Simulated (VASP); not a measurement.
Method: PBE GGA with D3 dispersion (Becke-Johnson damping), VASP's PBE PAW potentials (set 64) (plane waves; VASP 6.6.1).

Input for VASP

### KPOINTS
```
Automatic mesh
0
gamma
 7 7 4
```

**INCAR**
```
PREC  =  Accurate
LREAL  =  .FALSE.   ! projection in real space or not
SIGMA  =  0.05
IBRION  =  2
SYSTEM  =  HfS2
NSW  =  30
ALGO  =  Normal
ISIF  =  4
GGA  =  PE
LCHARG  =  .FALSE.
NELM  =  100
EDIFFG  =  -0.01   ! ionic stop
LASPH  =  .TRUE.   ! aspherical one-centre terms
IVDW  =  12   ! D3, Becke-Johnson
LMAXMIX  =  6   ! l cut-off of mixed one-centre charges
ENCUT  =  520   ! plane-wave cut-off (eV)
EDIFF  =  1E-7   ! SCF stop (eV)
LWAVE  =  .FALSE.
ISMEAR  =  0   ! Gaussian
```

POSCAR:
```
HfS2
1.0
  1.7643915976  -3.0560156850   0.0000000000
  1.7643915976   3.0560156850   0.0000000000
  0.0000000000   0.0000000000   5.6453295682
Hf S
1 2
direct
  1.0000000000   0.0000000000   0.0000000000
  0.3333330000   0.6666670000   0.2519610762
  0.6666670000   0.3333330000   0.7480389238
```

POTCAR, in this order: Hf_pv S (PBE.64 set). Program: vasp_std.

Output

**OSZICAR**
```
       N       E                     dE             d eps       ncg     rms          rms(c)
DAV:   1     0.958108659326E+02    0.95811E+02   -0.11313E+04   840   0.132E+03
DAV:   2    -0.189240489830E+02   -0.11473E+03   -0.11280E+03  1064   0.260E+02
DAV:   3    -0.242475937713E+02   -0.53235E+01   -0.53125E+01  1176   0.512E+01
DAV:   4    -0.243048663719E+02   -0.57273E-01   -0.57250E-01  1099   0.628E+00
DAV:   5    -0.243061328560E+02   -0.12665E-02   -0.12663E-02  1184   0.839E-01    0.570E+01
DAV:   6    -0.228093652489E+02    0.14968E+01   -0.46887E+00  1008   0.113E+01    0.407E+01
DAV:   7    -0.227768872858E+02    0.32478E-01   -0.18967E+00  1134   0.866E+00    0.346E+00
DAV:   8    -0.227067733848E+02    0.70114E-01   -0.32995E-01   973   0.373E+00    0.203E+00
DAV:   9    -0.227043817101E+02    0.23917E-02   -0.33536E-02  1190   0.116E+00    0.802E-01
DAV:  10    -0.227044084031E+02   -0.26693E-04   -0.26322E-03  1085   0.313E-01    0.399E-01
DAV:  11    -0.227044845344E+02   -0.76131E-04   -0.73670E-04  1085   0.164E-01    0.309E-01
DAV:  12    -0.227044475838E+02    0.36951E-04   -0.14411E-04  1134   0.693E-02    0.796E-02
DAV:  13    -0.227044477187E+02   -0.13484E-06   -0.84218E-06  1169   0.205E-02    0.100E-02
DAV:  14    -0.227044480630E+02   -0.34431E-06   -0.72431E-07  1162   0.589E-03    0.659E-03
DAV:  15    -0.227044480255E+02    0.37503E-07   -0.37750E-08   826   0.152E-03
   1 F= -.23800150E+02 E0= -.23800150E+02  d E =-.238002E+02
       N       E                     dE             d eps       ncg     rms          rms(c)
DAV:   1    -0.227383788534E+02   -0.33931E-01   -0.39091E+00   840   0.106E+01    0.281E+00
DAV:   2    -0.227478562459E+02   -0.94774E-02   -0.17965E-01  1085   0.271E+00    0.152E+00
DAV:   3    -0.227470076384E+02    0.84861E-03   -0.67684E-03  1050   0.533E-01    0.477E-01
DAV:   4    -0.227469691750E+02    0.38463E-04   -0.13628E-03  1078   0.210E-01    0.207E-01
DAV:   5    -0.227469693401E+02   -0.16513E-06   -0.82032E-05  1064   0.582E-02    0.507E-02
DAV:   6    -0.227469617298E+02    0.76102E-05   -0.25234E-05  1099   0.305E-02    0.329E-02
DAV:   7    -0.227469619185E+02   -0.18866E-06   -0.66201E-06  1176   0.139E-02    0.140E-02
DAV:   8    -0.227469616795E+02    0.23898E-06   -0.20796E-06  1043   0.809E-03    0.439E-03
DAV:   9    -0.227469617174E+02   -0.37845E-07   -0.37786E-07  1022   0.364E-03
   2 F= -.23844140E+02 E0= -.23844140E+02  d E =-.439899E-01
       N       E                     dE             d eps       ncg     rms          rms(c)
DAV:   1    -0.227493193157E+02   -0.23576E-02   -0.11162E+00   840   0.565E+00    0.146E+00
DAV:   2    -0.227522292093E+02   -0.29099E-02   -0.52627E-02  1057   0.145E+00    0.799E-01
DAV:   3    -0.227519913734E+02    0.23784E-03   -0.16311E-03  1057   0.268E-01    0.284E-01
DAV:   4    -0.227519751097E+02    0.16264E-04   -0.35366E-04  1085   0.105E-01    0.107E-01
DAV:   5    -0.227519744142E+02    0.69559E-06   -0.18446E-05  1071   0.278E-02    0.262E-02
DAV:   6    -0.227519719366E+02    0.24776E-05   -0.10747E-05  1057   0.189E-02    0.172E-02
DAV:   7    -0.227519721068E+02   -0.17024E-06   -0.13977E-06  1155   0.664E-03    0.769E-03
DAV:   8    -0.227519720110E+02    0.95825E-07   -0.37838E-07   980   0.332E-03
   3 F= -.23849890E+02 E0= -.23849890E+02  d E =-.497391E-01
       N       E                     dE             d eps       ncg     rms          rms(c)
DAV:   1    -0.227647087066E+02   -0.12737E-01   -0.60988E-01   840   0.550E+00    0.841E-01
DAV:   2    -0.227566826989E+02    0.80260E-02   -0.34590E-02  1071   0.123E+00    0.363E-01
DAV:   3    -0.227556855756E+02    0.99712E-03   -0.26430E-03  1157   0.319E-01    0.178E-01
DAV:   4    -0.227553970568E+02    0.28852E-03   -0.48651E-04  1099   0.140E-01    0.104E-01
DAV:   5    -0.227553377896E+02    0.59267E-04   -0.15193E-04  1064   0.799E-02    0.449E-02
DAV:   6    -0.227553404954E+02   -0.27059E-05   -0.15863E-05  1015   0.273E-02    0.209E-02
DAV:   7    -0.227553411740E+02   -0.67856E-06   -0.27318E-06  1106   0.988E-03    0.759E-03
DAV:   8    -0.227553411808E+02   -0.68476E-08   -0.26248E-07   902   0.340E-03
   4 F= -.23853738E+02 E0= -.23853738E+02  d E =-.384890E-02
       N       E                     dE             d eps       ncg     rms          rms(c)
DAV:   1    -0.227572978846E+02   -0.19567E-02   -0.11709E-01   840   0.241E+00    0.371E-01
DAV:   2    -0.227557694257E+02    0.15285E-02   -0.65937E-03  1071   0.539E-01    0.160E-01
DAV:   3    -0.227555769791E+02    0.19245E-03   -0.50174E-04  1164   0.139E-01    0.785E-02
DAV:   4    -0.227555210180E+02    0.55961E-04   -0.92669E-05  1092   0.607E-02    0.456E-02
DAV:   5    -0.227555097944E+02    0.11224E-04   -0.29113E-05  1078   0.350E-02    0.193E-02
DAV:   6    -0.227555103691E+02   -0.57471E-06   -0.30319E-06  1001   0.119E-02    0.902E-03
DAV:   7    -0.227555105226E+02   -0.15348E-06   -0.51530E-07  1050   0.430E-03    0.324E-03
DAV:   8    -0.227555105121E+02    0.10537E-07   -0.48799E-08   560   0.151E-03
   5 F= -.23854110E+02 E0= -.23854110E+02  d E =-.422078E-02
```

### OUTCAR
```
------------------------ aborting loop because EDIFF is reached ----------------------------------------
 Edisp (eV)   -1.09860
  FORCE on cell =-STRESS in cart. coord.  units (eV):
  Direction    XX          YY          ZZ          XY          YZ          ZX
  --------------------------------------------------------------------------------------
  Total       0.98854     0.98854     0.98602     0.00000     0.00000     0.00000
  in kB      26.01577    26.01577    25.94942     0.00000     0.00000     0.00000
  external pressure =       25.99 kB  Pullay stress =        0.00 kB
  volume of cell :       60.88
      direct lattice vectors                 reciprocal lattice vectors
     1.780067993 -3.083167949  0.000000000     0.280888147 -0.162170861 -0.000000000
     1.780067993  3.083167949  0.000000000     0.280888147  0.162170861  0.000000000
     0.000000000 -0.000000000  5.546334860    -0.000000000  0.000000000  0.180299247
  FREE ENERGIE OF THE ION-ELECTRON SYSTEM (eV)
  ---------------------------------------------------
  free  energy   TOTEN  =       -23.8541103226 eV

  energy  without entropy=      -23.8541103226  energy(sigma->0) =      -23.85411032

 reached required accuracy - stopping structural energy minimisation
```
(Selected blocks of OUTCAR.)

### CONTCAR
```
HfS2
   1.00000000000000
     1.7800679930188064   -3.0831679486449768    0.0000000000000000
     1.7800679930188064    3.0831679486449768    0.0000000000000000
     0.0000000000000000   -0.0000000000000000    5.5463348601392850
  Hf              S
     1     2
Direct
     0.0000000000000000    0.0000000000000000    0.0000000000000000
     0.3333330000000032    0.6666669999999968    0.2632632992467669
     0.6666669999999968    0.3333330000000032    0.7367367007532332
```

The compound is HfS2 in the 1T layered structure. This cell is one point of a volume scan, at 0.94 of the reference volume. Symmetry was kept, so distortions that lower it aren't found.
